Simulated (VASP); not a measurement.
```
CELL_PARAMETERS angstrom
      3.16682     0.00000     0.00000
      0.00000     3.16682     0.00000
      0.00000     0.00000    28.49808
ATOMIC_POSITIONS crystal
  Ta 0.00000 0.50000 0.30356
  Ta 0.50000 0.00000 0.38214
  Ta 0.00000 0.50000 0.46071
  Ta 0.50000 0.00000 0.53929
  Ta 0.00000 0.50000 0.61786
  Ta 0.50000 0.00000 0.69644
  C  0.00000 0.50000 0.38214
  C  0.50000 0.00000 0.30356
  C  0.00000 0.50000 0.53929
  C  0.50000 0.00000 0.46071
  C  0.00000 0.50000 0.69644
  C  0.50000 0.00000 0.61786
```

The numbers are results of PBE GGA, VASP's PBE PAW potentials (set 64) (plane waves; VASP 6.6.1), not measurements. Settings: PREC = Normal, EDIFF = 1E-5, 450 eV cut-off, 9×9×1 Γ-centred mesh, first-order Methfessel-Paxton smearing of 0.10 eV, potentials Ta_pv C.

### Question
The ions are relaxed. Predict the relaxed structure.

### Answer

```
CELL_PARAMETERS angstrom
      3.16682     0.00000     0.00000
      0.00000     3.16682     0.00000
      0.00000     0.00000    28.49808
ATOMIC_POSITIONS crystal
  Ta 0.00000 0.50000 0.30861
  Ta 0.50000 0.00000 0.38376
  Ta 0.00000 0.50000 0.45958
  Ta 0.50000 0.00000 0.54042
  Ta 0.00000 0.50000 0.61624
  Ta 0.50000 0.00000 0.69139
  C  0.00000 0.50000 0.38160
  C  0.50000 0.00000 0.30158
  C  0.00000 0.50000 0.53844
  C  0.50000 0.00000 0.46156
  C  0.00000 0.50000 0.69842
  C  0.50000 0.00000 0.61840
```

### Question
How much energy does the relaxation gain?

### Answer
The energy (σ→0) changes by -49.4 meV/atom, in 12 ionic steps.

The cell is a thin slab with vacuum, built from TaC (rock salt): (100) face.
